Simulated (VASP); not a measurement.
All values below come from SCAN meta-GGA, VASP's PBE PAW potentials (set 64) (plane waves; VASP).

VASP ran on this input.

### POSCAR
```
PbO2
1
    4.9815411580    -0.0000000000     0.0000000000
    0.0000000000     4.9815411580     0.0000000000
    0.0000000000     0.0000000000     3.4106966615
Pb O
2 4
Direct
  1.0000000000   0.0000000000   0.0000000000
  0.5000000000   0.5000000000   0.5000000000
  0.3072558659   0.3072558659   0.0000000000
  0.8072558659   0.1927441341   0.5000000000
  0.1927441341   0.8072558659   0.5000000000
  0.6927441341   0.6927441341   1.0000000000
```

KPOINTS_OPT:
```
k-points along high-symmetry lines
6
Line-mode
Reciprocal
  0.000000   0.000000   0.000000 ! GAMMA
  0.000000   0.500000   0.000000 ! X

  0.000000   0.500000   0.000000 ! X
  0.500000   0.500000   0.000000 ! M

  0.500000   0.500000   0.000000 ! M
  0.000000   0.000000   0.000000 ! GAMMA

  0.000000   0.000000   0.000000 ! GAMMA
  0.000000   0.000000   0.500000 ! Z

  0.000000   0.000000   0.500000 ! Z
  0.000000   0.500000   0.500000 ! R

  0.000000   0.500000   0.500000 ! R
  0.500000   0.500000   0.500000 ! A

  0.500000   0.500000   0.500000 ! A
  0.000000   0.000000   0.500000 ! Z

  0.000000   0.500000   0.000000 ! X
  0.000000   0.500000   0.500000 ! R

  0.500000   0.500000   0.000000 ! M
  0.500000   0.500000   0.500000 ! A
```

**KPOINTS**
```
Automatic mesh
0
Gamma
5 5 7
0 0 0
```

### INCAR
```
# general
SYSTEM  = PbO2
PREC    = Accurate
ENCUT   = 520   # plane-wave cut-off (eV)
LREAL   = .False.   # projection in real space or not
LASPH   = .True.

# electronic loop
EDIFF   = 1E-7
NELM    = 100   # most electronic steps
ALGO    = Normal
LMAXMIX = 4   # l cut-off of mixed one-centre charges
LMIXTAU = .True.

# smearing
ISMEAR  = -5

# functional
METAGGA = SCAN

# ions
ISIF    = 2   # forces and stress, cell fixed

# output
LWAVE   = .False.
LCHARG  = .False.
LORBIT  = 11   # lm-projected
NEDOS   = 601

# other
LEFG    = .True.
```

POTCAR, in this order: Pb_d O (PBE.64 set). Program: vasp_std.

What VASP printed:

File OSZICAR:
```
       N       E                     dE             d eps       ncg     rms          rms(c)
DAV:   1     0.543555755523E+03    0.54356E+03   -0.27115E+04  1488   0.208E+03
DAV:   2    -0.108819566286E+03   -0.65238E+03   -0.63004E+03  1663   0.555E+02
DAV:   3    -0.198827420701E+03   -0.90008E+02   -0.88425E+02  1969   0.232E+02
DAV:   4    -0.202293040894E+03   -0.34656E+01   -0.34545E+01  1791   0.492E+01
DAV:   5    -0.202449076287E+03   -0.15604E+00   -0.15601E+00  2031   0.967E+00    0.124E+01
DAV:   6    -0.183619901493E+03    0.18829E+02   -0.19343E+01  2099   0.845E+01    0.376E+00
DAV:   7    -0.180907404625E+03    0.27125E+01   -0.38796E+00  1502   0.180E+01    0.281E+00
DAV:   8    -0.186732317261E+03   -0.58249E+01   -0.17127E+00  1779   0.124E+01    0.104E+00
DAV:   9    -0.180901364759E+03    0.58310E+01   -0.10843E+00  1678   0.966E+00    0.335E-01
DAV:  10    -0.181587536238E+03   -0.68617E+00   -0.49897E-01  1544   0.573E+00    0.260E-01
DAV:  11    -0.181601139979E+03   -0.13604E-01   -0.13305E-02  1992   0.999E-01    0.258E-01
DAV:  12    -0.181604256176E+03   -0.31162E-02   -0.10672E-02  2243   0.922E-01    0.231E-01
DAV:  13    -0.181628340289E+03   -0.24084E-01   -0.20464E-02  1644   0.161E+00    0.251E-01
DAV:  14    -0.181631152054E+03   -0.28118E-02   -0.57829E-03  1600   0.843E-01    0.179E-01
DAV:  15    -0.181632655830E+03   -0.15038E-02   -0.82038E-04  1802   0.274E-01    0.138E-01
DAV:  16    -0.181633730599E+03   -0.10748E-02   -0.83608E-04  1962   0.337E-01    0.689E-02
DAV:  17    -0.181633954026E+03   -0.22343E-03   -0.21629E-04  2372   0.149E-01    0.386E-02
DAV:  18    -0.181634068795E+03   -0.11477E-03   -0.25683E-05  2292   0.840E-02    0.238E-02
DAV:  19    -0.181634365890E+03   -0.29710E-03   -0.42627E-05  2190   0.107E-01    0.714E-03
DAV:  20    -0.181634449040E+03   -0.83150E-04   -0.22098E-05  2428   0.567E-02    0.452E-03
DAV:  21    -0.181634452528E+03   -0.34878E-05   -0.32535E-06  1768   0.203E-02    0.326E-03
DAV:  22    -0.181634450703E+03    0.18252E-05   -0.11535E-06  1862   0.146E-02    0.105E-03
DAV:  23    -0.181634446860E+03    0.38424E-05   -0.23221E-07  1479   0.458E-03    0.547E-04
DAV:  24    -0.181634447269E+03   -0.40906E-06   -0.60388E-08  1101   0.253E-03    0.145E-04
DAV:  25    -0.181634448095E+03   -0.82539E-06   -0.18168E-08   954   0.154E-03    0.636E-05
DAV:  26    -0.181634447659E+03    0.43572E-06   -0.76980E-09   919   0.929E-04    0.240E-05
DAV:  27    -0.181634447727E+03   -0.68559E-07   -0.21577E-09   863   0.536E-04
   1 F= -.18163445E+03 E0= -.18163445E+03  d E =0.000000E+00
       N       E                     dE             ncg
       N       E                     dE             ncg
       N       E                     dE             ncg
```

OUTCAR:
```
------------------------ aborting loop because EDIFF is reached ----------------------------------------
  FORCE on cell =-STRESS in cart. coord.  units (eV):
  Direction    XX          YY          ZZ          XY          YZ          ZX
  --------------------------------------------------------------------------------------
  Total       -0.0296232     -0.0296232     -0.0287949      0.0000000      0.0000000      0.0000000
  in kB       -0.5607537     -0.5607537     -0.5450744      0.0000000      0.0000000      0.0000000
  external PRESSURE =      -0.5555272 kB  Pullay stress =       0.0000000 kB
  volume of cell :       84.64
      direct lattice vectors                 reciprocal lattice vectors
     4.981541158  0.000000000  0.000000000     0.200741090  0.000000000  0.000000000
     0.000000000  4.981541158  0.000000000     0.000000000  0.200741090  0.000000000
     0.000000000  0.000000000  3.410696661     0.000000000  0.000000000  0.293195232
 POSITION                                       TOTAL-FORCE (eV/Angst)
 -----------------------------------------------------------------------------------
      0.00000      0.00000      0.00000         0.000000     -0.000000      0.000000
      2.49077      2.49077      1.70535         0.000000     -0.000000      0.000000
      1.53061      1.53061      0.00000         0.000481      0.000481      0.000000
      4.02138      0.96016      1.70535         0.000481     -0.000481      0.000000
      0.96016      4.02138      1.70535        -0.000481      0.000481      0.000000
      3.45093      3.45093      0.00000        -0.000481     -0.000481     -0.000000
 -----------------------------------------------------------------------------------
    total drift:                               -0.000000     -0.000000     -0.000000
  FREE ENERGIE OF THE ION-ELECTRON SYSTEM (eV)
  ---------------------------------------------------
  free  energy   TOTEN  =      -181.6344477274 eV

  energy  without entropy=     -181.6344477274  energy(sigma->0) =     -181.63444773

 total charge

# of ion       s       p       d       tot
------------------------------------------
    1        1.023   0.771  10.034  11.828
    2        1.023   0.771  10.034  11.828
    3        1.587   3.413   0.000   5.000
    4        1.587   3.413   0.000   5.000
    5        1.587   3.413   0.000   5.000
    6        1.587   3.413   0.000   5.000
--------------------------------------------------
tot          8.392  15.197  20.067  43.656

 Electric field gradients after diagonalization (V/A^2)
 (convention: |V_zz| > |V_xx| > |V_yy|)
----------------------------------------------------------------------
 ion       V_xx      V_yy      V_zz     asymmetry (V_yy - V_xx)/ V_zz
----------------------------------------------------------------------
   1    -112.908   -18.371   131.279       0.720
   2    -112.908   -18.371   131.279       0.720
   3      77.827    54.387  -132.214       0.177
   4      77.827    54.387  -132.214       0.177
   5      77.827    54.387  -132.214       0.177
   6      77.827    54.387  -132.214       0.177
```
(Selected blocks of OUTCAR.)

### OUTCAR
```
 val. band max:        3.6791466383   @ k =   0.0000   0.0000   0.1429

 cond. band min:       3.8116191081   @ k =   0.0000   0.0000   0.0000


 Fermi energy:         3.6909728655

 k-point     1 :       0.0000    0.0000    0.0000
  band No.  band energies     occupation
      1     -15.4808      2.00000
      2     -15.2834      2.00000
      3     -13.8087      2.00000
      4     -13.8087      2.00000
      5     -12.1085      2.00000
      6     -11.8697      2.00000
      7     -11.8697      2.00000
      8     -11.8172      2.00000
      9     -11.6096      2.00000
     10     -11.5077      2.00000
     11     -11.4557      2.00000
     12     -11.4234      2.00000
     13     -11.4234      2.00000
     14      -9.5625      2.00000
     15      -4.3593      2.00000
     16       0.3828      2.00000
     17       0.4639      2.00000
     18       0.4639      2.00000
     19       1.6463      2.00000
     20       2.0126      2.00000
     21       2.0689      2.00000
     22       3.1571      2.00000
     23       3.1571      2.00000
     24       3.2167      2.00000
     25       3.2167      2.00000
     26       3.2316      2.00000
     27       3.8116      0.00000
     28       8.4708      0.00000
     29      10.1734      0.00000
     30      10.1734      0.00000
     31      13.9751      0.00000

 k-point     2 :       0.2000    0.0000    0.0000
  band No.  band energies     occupation
      1     -15.3780      2.00000
      2     -15.2196      2.00000
      3     -14.0417      2.00000
      4     -13.9924      2.00000
      5     -11.8652      2.00000
      6     -11.8650      2.00000
      7     -11.8119      2.00000
      8     -11.7688      2.00000
      9     -11.5919      2.00000
     10     -11.4696      2.00000
     11     -11.4588      2.00000
     12     -11.4295      2.00000
     13     -11.4291      2.00000
     14      -9.7357      2.00000
     15      -4.1055      2.00000
     16      -0.5674      2.00000
     17       0.5278      2.00000
...
```

The band edges printed above are those of the 5×5×7 mesh, which misses the true extrema and makes the gap much too large: with the path's k-points included, it falls to about 0.03 eV (indirect, from between Γ and Z to between Γ and X). The path is coarsely sampled too, so even this gap isn't settled: the highest filled and lowest empty bands nearly touch around Γ, and on a finer path the gap may close altogether. Unless said otherwise, spin-orbit coupling is left out, though it shifts the bands of the heavy elements here.

The compound is PbO2 in the rutile structure. It was relaxed first.
